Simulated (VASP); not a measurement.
Input:

```xyz
5
Lattice="2.0183 -3.4958 0.0000 2.0183 3.4958 0.0000 0.0000 0.0000 4.9181" Properties=species:S:1:pos:R:3 pbc="T T T"
Al     2.0183    -3.4958     0.0000
Al     2.0183     1.1653     3.1844
Al     2.0183    -1.1653     1.7337
Ni     2.0183     1.1653     0.7219
Ni     2.0183    -1.1653     4.1962
```

These are PBE GGA, VASP's PBE PAW potentials (set 64) (plane waves; VASP) values and carry that method's errors. Run with 400 eV cut-off, Gaussian smearing of 0.050 eV, potentials Al Ni.

### Question
Give the energies of bands 4 to 17 at the high-symmetry points, in eV from the Fermi level.

### Answer

| band | Γ | M | K | A | L | H |
|---|---|---|---|---|---|---|
| 4 | -3.63 | -3.71 | -3.50 | -3.72 | -5.57 | -5.28 |
| 5 | -3.63 | -3.12 | -3.50 | -3.66 | -3.68 | -5.28 |
| 6 | -3.05 | -2.97 | -3.23 | -3.15 | -3.04 | -4.46 |
| 7 | -3.05 | -2.48 | -2.68 | -3.15 | -2.97 | -2.78 |
| 8 | -2.24 | -2.45 | -2.48 | -2.15 | -2.57 | -2.78 |
| 9 | -2.24 | -2.40 | -2.48 | -1.91 | -2.53 | -2.67 |
| 10 | -1.87 | -2.31 | -2.45 | -1.91 | -2.45 | -2.08 |
| 11 | -1.79 | -2.13 | -2.01 | -1.90 | -2.03 | -1.93 |
| 12 | -1.79 | -1.97 | -2.01 | -1.90 | -1.89 | -1.93 |
| 13 | -1.45 | -1.70 | -2.00 | 2.48 | -1.84 | -1.77 |
| 14 | 1.08 | -1.68 | -0.99 | 2.48 | -1.22 | -1.52 |
| 15 | 1.08 | -1.42 | -0.99 | 2.70 | -0.49 | -1.52 |
| 16 | 2.92 | 1.09 | 0.99 | 2.70 | 1.29 | -0.32 |
| 17 | 2.92 | 1.75 | 2.13 | 3.06 | 1.89 | 5.58 |

It has no gap at this level: it comes out as a metal or semimetal.

The compound is Al3Ni2 in the sg164 structure. It was relaxed first. The run is not spin-polarised, so no magnetic state was tried. The electron count is odd and the run is not spin-polarised, which forces a metal.
